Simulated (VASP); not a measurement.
## Ba3In2Cl2O5: single point with PBE

The system is Ba3In2Cl2O5, a slab with vacuum.

```xyz
12
Lattice="4.1968 0.0000 0.0000 -0.0456 4.1356 0.0000 0.0000 0.0000 20.9511" Properties=species:S:1:pos:R:3 pbc="T T T"
Ba    4.2703    0.1866   11.2598
Ba    1.8621    1.8220    2.8536
Ba    4.0646   -0.1271    7.2929
In    1.8422    2.2214    9.1020
In    3.8886    3.9197    1.0474
Cl    1.9112    2.0623    6.1825
Cl    3.7723    4.0167    4.0229
O     3.9379    2.1441    9.0342
O     1.7044    4.2977    8.8515
O     1.7359    3.8846    1.2469
O     4.1540    1.9197    1.3062
O     1.8804    2.3081   11.5432
```

The cell was built by a generator and needn't be a form met in nature.

```
Program             : VASP 6.6.1
Task                : single point
Functional          : PBE
Potentials or basis : VASP PAW PBE potentials, release 64 (Ba_sv, In_d, Cl, O)
Cutoff              : 520 eV
k mesh              : 4 × 4 × 1
Occupations         : gaussian, width 0.1 eV
Spin                : no spin polarisation
```

```json
{
  "Largest force": "3.024 eV/Å",
  "Band gap on the k mesh": "0.22 eV, indirect (least direct gap 0.25 eV)"
}
```

Forces in eV/Å, atoms in the order of the input:
```
Ba  -0.178 -0.053  0.364
Ba   0.039  0.425  0.900
Ba  -0.944  1.286 -1.102
In   0.670 -0.242  2.939
In  -0.774  0.924 -0.801
Cl  -0.075 -0.284 -0.190
Cl   0.556 -0.293 -0.018
O   -0.073 -0.180 -0.230
O    0.716 -0.507  0.112
O    1.592  0.307 -0.113
O   -1.311 -1.301 -0.397
O   -0.220 -0.081 -1.465
```

Levels at points of the mesh, in eV from the valence-band top:
| k point | band 47 | band 48 | band 49 | band 50 | band 51 | band 52 | band 53 | band 54 |
| --- | --- | --- | --- | --- | --- | --- | --- | --- |
| (0.00, 0.00, 0.00) | -1.56 | -0.89 | -0.08 | -0.03 | 0.22 | 1.50 | 3.11 | 3.14 |
| (0.50, 0.00, 0.00) | -1.69 | -0.81 | -0.66 | -0.53 | 2.50 | 3.93 | 4.12 | 4.36 |
| (0.00, 0.50, 0.00) | -1.58 | -0.87 | -0.65 | -0.50 | 2.37 | 4.14 | 4.29 | 4.41 |
| (0.50, 0.50, 0.00) | -0.90 | -0.58 | -0.04 | 0.00 | 2.41 | 3.98 | 4.41 | 4.47 |

Wall time 13 min on 1 thread of Intel(R) Xeon(R) Platinum 8488C (Sapphire Rapids), with other jobs on the host, peak memory 0.53 GiB.

Caveat: spin-orbit coupling is left out, which moves the levels of the heavy elements.
